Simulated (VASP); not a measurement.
These are PBE GGA, VASP's PBE PAW potentials (set 64) (plane waves; VASP) values and carry that method's errors.

VASP ran on this input.

KPOINTS:
```
K-points
0
G
  9 9 5
```

INCAR:
```
SYSTEM = MnAs
PREC = Accurate; ENCUT = 400; LREAL = .FALSE.
LASPH = .TRUE.
EDIFF = 1E-6; NELM = 100; ALGO = Normal
LMAXMIX = 4
ISMEAR = 1; SIGMA = 0.1
GGA = PE
ISPIN = 2
IBRION = 2; NSW = 60; ISIF = 3
EDIFFG = -0.02
LWAVE = .FALSE.; LCHARG = .FALSE.; LORBIT = 10
```

### POSCAR
```
MnAs
1
    3.6466952607     0.0000000000    -0.0000000000
   -1.8233476303     3.1581308458    -0.0000000000
    0.0000000000     0.0000000000     5.4910274888
Mn As
2 2
Direct
  0.0000000000   0.0000000000   0.0000000000
  0.0000000000   0.0000000000   0.5000000000
  0.6666670000   0.3333330000   0.7500000000
  0.3333330000   0.6666670000   0.2500000000
```

POTCAR, in this order: Mn_pv As (PBE.64 set). Program: vasp_std. The INCAR's line for the spin-polarised start is left out here.

The resulting files:

**OSZICAR**
```
       N       E                     dE             d eps       ncg     rms          rms(c)
DAV:   1     0.298977144334E+03    0.29898E+03   -0.17390E+04  4152   0.124E+03
DAV:   2    -0.130719518962E+02   -0.31205E+03   -0.29965E+03  3782   0.374E+02
DAV:   3    -0.302962595369E+02   -0.17224E+02   -0.16776E+02  4290   0.953E+01
DAV:   4    -0.306393454477E+02   -0.34309E+00   -0.34172E+00  4106   0.130E+01
DAV:   5    -0.306437605643E+02   -0.44151E-02   -0.44142E-02  4244   0.171E+00    0.187E+01
DAV:   6    -0.311720234848E+02   -0.52826E+00   -0.32094E+01  3962   0.597E+01    0.193E+01
DAV:   7    -0.282318350372E+02    0.29402E+01   -0.13576E+01  3902   0.417E+01    0.542E+00
DAV:   8    -0.282844682204E+02   -0.52633E-01   -0.86034E-01  3980   0.526E+00    0.274E+00
DAV:   9    -0.282704609446E+02    0.14007E-01   -0.11416E-01  4016   0.300E+00    0.105E+00
DAV:  10    -0.282722873299E+02   -0.18264E-02   -0.12886E-02  3990   0.867E-01    0.431E-01
DAV:  11    -0.282730754494E+02   -0.78812E-03   -0.29160E-03  4102   0.444E-01    0.129E-01
DAV:  12    -0.282731512222E+02   -0.75773E-04   -0.33990E-04  4398   0.149E-01    0.502E-02
DAV:  13    -0.282731455941E+02    0.56281E-05   -0.41005E-05  3956   0.405E-02    0.265E-02
DAV:  14    -0.282731532175E+02   -0.76234E-05   -0.17158E-05  4254   0.351E-02    0.598E-03
DAV:  15    -0.282731532876E+02   -0.70128E-07   -0.12756E-06  2452   0.817E-03
   1 F= -.28273153E+02 E0= -.28273458E+02  d E =-.282732E+02  mag=     5.5927
```

### OUTCAR
```
------------------------ aborting loop because EDIFF is reached ----------------------------------------
  FORCE on cell =-STRESS in cart. coord.  units (eV):
  Direction    XX          YY          ZZ          XY          YZ          ZX
  --------------------------------------------------------------------------------------
  Total       -0.0267095     -0.0267095      0.0024788     -0.0000000      0.0000000     -0.0000000
  in kB       -0.6766956     -0.6766956      0.0628019     -0.0000000      0.0000000     -0.0000000
  external PRESSURE =      -0.4301964 kB  Pullay stress =       0.0000000 kB
  volume of cell :       63.24
      direct lattice vectors                 reciprocal lattice vectors
     3.646695261  0.000000000  0.000000000     0.274220885  0.158321496  0.000000000
    -1.823347630  3.158130846  0.000000000     0.000000000  0.316642992  0.000000000
     0.000000000  0.000000000  5.491027489     0.000000000  0.000000000  0.182115278
 POSITION                                       TOTAL-FORCE (eV/Angst)
 -----------------------------------------------------------------------------------
      0.00000      0.00000      0.00000         0.000000      0.000000      0.000000
      0.00000      0.00000      2.74551         0.000000      0.000000      0.000000
      1.82335      1.05271      4.11827        -0.000000     -0.000000      0.000000
     -0.00000      2.10542      1.37276         0.000000      0.000000     -0.000000
 -----------------------------------------------------------------------------------
    total drift:                                0.000000     -0.000000      0.000000
  FREE ENERGIE OF THE ION-ELECTRON SYSTEM (eV)
  ---------------------------------------------------
  free  energy   TOTEN  =       -28.2731532876 eV

  energy  without entropy=      -28.2740682622  energy(sigma->0) =      -28.27345828

 total charge

# of ion       s       p       d       tot
------------------------------------------
    1        0.294   6.270   5.122  11.687
    2        0.294   6.270   5.122  11.687
    3        1.216   1.539   0.063   2.818
    4        1.216   1.539   0.063   2.818
--------------------------------------------------
tot          3.020  15.619  10.370  29.010

 magnetization (x)

# of ion       s       p       d       tot
------------------------------------------
    1        0.031   0.024   2.811   2.866
    2        0.031   0.024   2.811   2.866
    3        0.001  -0.123   0.007  -0.115
    4        0.001  -0.123   0.007  -0.115
--------------------------------------------------
tot          0.065  -0.199   5.635   5.501

 reached required accuracy - stopping structural energy minimisation
```
(Selected blocks of OUTCAR.)

File OUTCAR:
```
 val. band max:        7.5651341776   @ k =   0.3333  -0.0000   0.4000

 cond. band min:       7.5891857795   @ k =   0.1111  -0.0000   0.4000


 Fermi energy:         7.5662650740

 spin component 1

 k-point     1 :       0.0000    0.0000    0.0000
  band No.  band energies     occupation
      1     -42.1830      1.00000
      2     -42.1829      1.00000
      3     -42.1677      1.00000
      4     -42.1677      1.00000
      5     -41.9946      1.00000
      6     -41.8520      1.00000
      7      -6.0777      1.00000
      8      -3.1648      1.00000
      9       0.7891      1.00000
     10       3.2118      1.00000
     11       3.2118      1.00000
     12       4.0698      1.00000
     13       4.6498      1.00000
     14       4.6498      1.00000
     15       4.9424      1.00000
     16       4.9424      1.00000
     17       5.9884      1.00000
     18       5.9884      1.00000
     19       7.5246      0.82072
     20       8.1679     -0.00000
     21       8.1680     -0.00000
     22       9.3644     -0.00000
     23      10.7891      0.00000
     24      10.7892      0.00000
     25      11.4471      0.00000
     26      13.5128      0.00000

 k-point     2 :       0.1111   -0.0000    0.0000
  band No.  band energies     occupation
      1     -42.1837      1.00000
      2     -42.1828      1.00000
      3     -42.1691      1.00000
      4     -42.1680      1.00000
      5     -41.9945      1.00000
      6     -41.8517      1.00000
      7      -5.9181      1.00000
      8      -3.1446      1.00000
      9       0.9787      1.00000
     10       3.1730      1.00000
     11       3.2573      1.00000
     12       4.0221      1.00000
     13       4.4973      1.00000
     14       4.5746      1.00000
     15       4.7838      1.00000
     16       5.0044      1.00000
     17       5.9214      1.00000
     18       5.9830      1.00000
     19       7.3416      1.00333
     20       7.4841      0.99528
...
```

The run has a spin-polarised start. Other spin orders were not tried in this run.

The structure comes from a computed database's MnAs entry (P6_3/mmc); how it stands against other phases isn't given here. It was relaxed first, which changed the volume by -9 %. The start is the result of an earlier pass.
